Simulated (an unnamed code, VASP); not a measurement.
# Cross-check of GaHNCl (H-GaN-Cl chair monolayer) between VASP and the unnamed code, part 2 of 2

One calculation is typed for both programs; each brings its own data sets and cutoff. How far apart do they land?  The cell is taken from a series of runs on this material, whose earlier steps may have relaxed or scaled it; both programs get it as it stands.

VASP 6.6.1 and the unnamed code.

So far: Starting point; the unnamed code: relaxation, LDA.

## 3. VASP: single point, LDA

Level of this step: LDA; plane waves and PAW (Cl, N, Ga_d, H) (VASP).

The same cell, functional (in two slightly different forms), mesh and smearing now go to VASP, with its own data sets and cutoff.

Lines of VASP's logs that name or quote its potential files are left out.

File INCAR:

```
SYSTEM = GaHNCl
PREC = Accurate
ENCUT = 520
EDIFF = 1E-06
NELM = 120
ISMEAR = -1
SIGMA = 0.05
LREAL = .FALSE.
ALGO = Normal
GGA = PW92
NBANDS = 19
LORBIT = 11
LWAVE = .FALSE.
LCHARG = .FALSE.
ISIF = 2
LDIPOL = .TRUE.
IDIPOL = 3
DIPOL = 0.5 0.5 0.501
LVHAR = .TRUE.
LASPH = .TRUE.
GGA_COMPAT = .FALSE.
EFERMI = MIDGAP
NELMDL = -8
```

File POSCAR:

```
GaHNCl
1.0
    3.1845000000      0.0000000000      0.0000000000
   -1.5922500000      2.7578580000      0.0000000000
    0.0000000000      0.0000000000     38.8033330000
Cl N Ga H
1 1 1 1
Direct
    0.6666666667      0.3333333333      0.4497036376
    0.6666666667      0.3333333333      0.4942874366
    0.3333333334      0.6666666666      0.5108667598
    0.3333333334      0.6666666666      0.5502963624
```

File KPOINTS:

```
Automatic mesh
0
Gamma
12 12 1
0 0 0
```

Potentials, in the order of the species: Cl, N, Ga_d and H (LDA family, release 64).

The run is started by

```sh
$ mpirun -np 1 vasp_std
```

Numbers of over 12 decimals in the logs are rounded to 6 here.

The program printed:

```text
[banner, memory and clock lines left out]
running    1 mpi-ranks, on    1 nodes
 distrk:  each k-point on    1 cores,    1 groups
 distr:  one band on    1 cores,    1 groups

 POSCAR found type information on POSCAR ClN GaH
 POSCAR found :  4 types and       4 ions
|                                                                             |
|               ----> ADVICE to this user running VASP <----                  |
|                                                                             |
|     You enforced a specific xc type in the INCAR file but a different       |
|     [... a line on the potential file left out ...]
|     I HOPE YOU KNOW WHAT YOU ARE DOING!                                     |
|                                                                             |

 LDA part: xc-table for (Slater(with rela. corr.)+PW92), standard interpolation
 POSCAR, INCAR and KPOINTS ok, starting setup
 FFT: planning ... GRIDC
 FFT: planning ... GRID_SOFT
 FFT: planning ... GRID
 WAVECAR not read
 entering main loop
       N       E                     dE             d eps       ncg     rms          rms(c)
DAV:   1     0.191702650764E+03    0.19170E+03   -0.10412E+04   882   0.105E+03
DAV:   2     0.144484718259E+02   -0.17725E+03   -0.16657E+03   984   0.222E+02
DAV:   3    -0.186848935052E+02   -0.33133E+02   -0.32473E+02   953   0.101E+02
DAV:   4    -0.198866075952E+02   -0.12017E+01   -0.11985E+01  1105   0.226E+01
DAV:   5    -0.199023552363E+02   -0.15748E-01   -0.15738E-01   948   0.243E+00
DAV:   6    -0.199031596453E+02   -0.80441E-03   -0.80437E-03  1088   0.483E-01
DAV:   7    -0.199031708712E+02   -0.11226E-04   -0.11225E-04   978   0.515E-02
DAV:   8    -0.199031711469E+02   -0.27571E-06   -0.27584E-06   893   0.101E-02    0.143E+01
DAV:   9    -0.182413271200E+02    0.16618E+01   -0.67879E+00  1040   0.272E+01    0.729E+00
DAV:  10    -0.180835714528E+02    0.15776E+00   -0.11295E+00   860   0.724E+00    0.340E+00
DAV:  11    -0.180756258749E+02    0.79456E-02   -0.27885E-01   874   0.343E+00    0.850E-01
DAV:  12    -0.180654331578E+02    0.10193E-01   -0.35062E-02   949   0.149E+00    0.518E-01
DAV:  13    -0.180651804201E+02    0.25274E-03   -0.12238E-02   960   0.704E-01    0.226E-01
DAV:  14    -0.180645868664E+02    0.59355E-03   -0.12093E-03   986   0.356E-01    0.559E-02
[...]
DAV:  20    -0.180657828348E+02   -0.51472E-04   -0.12319E-06   833   0.711E-03    0.398E-03
DAV:  21    -0.180658593326E+02   -0.76498E-04   -0.38190E-06   796   0.840E-03    0.274E-03
DAV:  22    -0.180658744844E+02   -0.15152E-04   -0.36723E-07   812   0.402E-03    0.201E-03
DAV:  23    -0.180658922089E+02   -0.17724E-04   -0.45694E-07   730   0.312E-03    0.850E-04
DAV:  24    -0.180659006176E+02   -0.84087E-05   -0.23712E-07   787   0.211E-03    0.105E-03
DAV:  25    -0.180659037065E+02   -0.30889E-05   -0.36531E-08   799   0.102E-03    0.157E-04
DAV:  26    -0.180659059766E+02   -0.22701E-05   -0.37151E-08   736   0.728E-04    0.327E-04
DAV:  27    -0.180659065846E+02   -0.60801E-06   -0.32995E-09   735   0.359E-04
   1 F= -.18065907E+02 E0= -.18065907E+02  d E =-.307030E-08
```

OUTCAR, selected parts (step 3):

```text
ion  position               nearest neighbor table
   1  0.667  0.333  0.450-   2 1.73
   2  0.667  0.333  0.494-   1 1.73   3 1.95   3 1.95   3 1.95
   3  0.333  0.667  0.511-   4 1.53   2 1.95   2 1.95   2 1.95
   4  0.333  0.667  0.550-   3 1.53

  LATTYP: Found a hexagonal cell.
 ALAT       =     3.1845000000
 C/A-ratio  =    12.1850629612

 Subroutine GETGRP returns: Found  6 space group operations
 (whereof  6 operations were pure point group operations)

The static configuration has the point symmetry C_3v.

 Found     19 irreducible k-points:

   k-points           NKPTS =     19   k-points in BZ     NKDIM =     19   number of bands    NBANDS=     19

   dimension x,y,z NGX =    24 NGY =   24 NGZ =  294
   dimension x,y,z NGXF=    48 NGYF=   48 NGZF=  588

   ENCUT  =  520.0 eV  38.22 Ry    6.18 a.u.   5.92  5.92 72.15*2*pi/ulx,y,z

   NELECT =      26.0000    total number of electrons

 k-points in reciprocal lattice and weights: Automatic mesh
   0.00000000  0.00000000  0.00000000       0.007
   0.08333333  0.00000000  0.00000000       0.042
   0.16666667  0.00000000  0.00000000       0.042
   0.25000000  0.00000000  0.00000000       0.042
   0.33333333  0.00000000  0.00000000       0.042
   0.41666667  0.00000000  0.00000000       0.042
   0.50000000  0.00000000  0.00000000       0.021
   0.08333333  0.08333333  0.00000000       0.042
   0.16666667  0.08333333  0.00000000       0.083
[...]
0.33333333  0.25000000  0.00000000       0.083
   0.33333333  0.33333333  0.00000000       0.014

 dipolmoment           0.000000      0.000000      0.035863 electrons x Angstroem

 average (electrostatic) potential at core
       1-104.0204       2 -73.5250       3 -74.9951       4 -39.2170

 E-fermi :  -3.2584

 k-point     1 :       0.0000    0.0000    0.0000
  band No.  band energies     occupation
    ...
      9      -7.7131      2.00000
     10      -7.4984      2.00000
     11      -7.4984      2.00000
     12      -4.1159      2.00000
     13      -4.1159      2.00000
     14      -2.4601      0.00000
     15      -1.0779      0.00000
     16       0.9147      0.00000
     17       1.0303      0.00000
     18       1.2449      0.00000
    ...

 k-point     2 :       0.0833    0.0000    0.0000
  band No.  band energies     occupation
    ...
      9      -7.9259      2.00000
     10      -7.6522      2.00000
     11      -7.5857      2.00000
     12      -4.4221      2.00000
     13      -4.1900      2.00000
     14      -2.2182      0.00000
     15      -0.8605      0.00000
     16       1.0501      0.00000
     17       1.1666      0.00000
     18       1.3775      0.00000
    ...

 k-point     3 :       0.1667    0.0000    0.0000
  band No.  band energies     occupation
    ...
      9      -8.8185      2.00000
     10      -7.8155      2.00000
     11      -7.5894      2.00000
     12      -5.1461      2.00000
     13      -4.3844      2.00000
     14      -1.8299      0.00000
     15      -0.2583      0.00000
     16       1.4208      0.00000
     17       1.5522      0.00000
     18       1.7617      0.00000
    ...

  Total        1.0609843      1.0609844      2.3211039      0.0000000      0.0000000      0.0000000
  in kB        4.9881253      4.9881257     10.9124681      0.0000000      0.0000000      0.0000000
  external PRESSURE =       6.9629064 kB  Pullay stress =       0.0000000 kB

  energy-cutoff  :      520.00
  volume of cell :      340.79
      direct lattice vectors                 reciprocal lattice vectors
     3.184500000  0.000000000  0.000000000     0.314021039  0.181300125  0.000000000
    -1.592250000  2.757858000  0.000000000     0.000000000  0.362600250  0.000000000
     0.000000000  0.000000000 38.803333000     0.000000000  0.000000000  0.025770982

 POSITION                                       TOTAL-FORCE (eV/Angst)
 -----------------------------------------------------------------------------------
      1.59225      0.91929     17.45000         0.000000     -0.000000     -0.798338
      1.59225      0.91929     19.18000        -0.000000     -0.000000     -0.073615
      0.00000      1.83857     19.82333         0.000000      0.000000      0.601180
      0.00000      1.83857     21.35333         0.000000     -0.000000      0.270773
 -----------------------------------------------------------------------------------
    total drift:                                0.000000     -0.000001      0.001922

  FREE ENERGIE OF THE ION-ELECTRON SYSTEM (eV)
  ---------------------------------------------------
  free  energy   TOTEN  =       -18.0659065846 eV

  energy  without entropy=      -18.0659065815  energy(sigma->0) =      -18.06590658

 vacuum level on the upper side and lower side of the slab         1.732         0.993

 total charge
# of ion       s       p       d       tot
------------------------------------------
    1        1.610   3.451   0.000   5.060
    2        1.222   2.464   0.000   3.686
    3        0.845   0.966  10.128  11.939
    4        0.524   0.011   0.000   0.535
--------------------------------------------------
tot          4.200   6.892  10.128  21.220

[... 3 further parts left out ...]
```

The gap is read on the k-mesh alone, so it is an upper bound where the band edges lie off the mesh.

## 4. Side by side

Known differences besides the PAW data sets themselves: the unnamed code cuts the interaction across the vacuum, VASP repeats the sheet with a dipole correction; the cutoff is 420 eV in the unnamed code and 520 eV in VASP; the unnamed code makes its cores anew for this functional, VASP keeps those of its LDA data sets. Total energies have different zeros and are not compared.

Forces (eV/Å; atoms numbered as in POSCAR):

```tsv
atom	unnamed code x, y, z	VASP x, y, z
Cl1	0.000, 0.000, -0.902	0.000, 0.000, -0.798
N2	0.000, 0.000, 0.096	0.000, 0.000, -0.074
Ga3	0.000, 0.000, 0.544	0.000, 0.000, 0.601
H4	0.000, 0.000, 0.262	0.000, 0.000, 0.271
```

The forces differ by 60 meV/Å r.m.s., which is 19.9 % of the r.m.s. force of 0.30 eV/Å (both taken over all components).

## 5. What came out

```json
{
  "r.m.s. force difference (single point, LDA)": "20 % of the r.m.s. force"
}
```

What this shows: The r.m.s. force difference is 20 % of the r.m.s. force (single point, LDA), beyond the 3 % picked in this series as the mark of a large difference. No further run finished for the single point, LDA pair, so its cause stays open. 1 further run on this material is not shown. How closely two codes agree says nothing of how well the functional describes the real material.

[Lines on the potential files, build, host, timing and source positions are cut from VASP's logs without a mark.]

[Logs are printed without paths, hosts, clocks, repeated set-up lines and the standing remarks that a program may print on its own settings, such as how far it seeks lower states.]

[Hosts, paths, dates, database ids (printed as entryN), source tags and the programs' standing remarks are cut or masked in the printed files.]
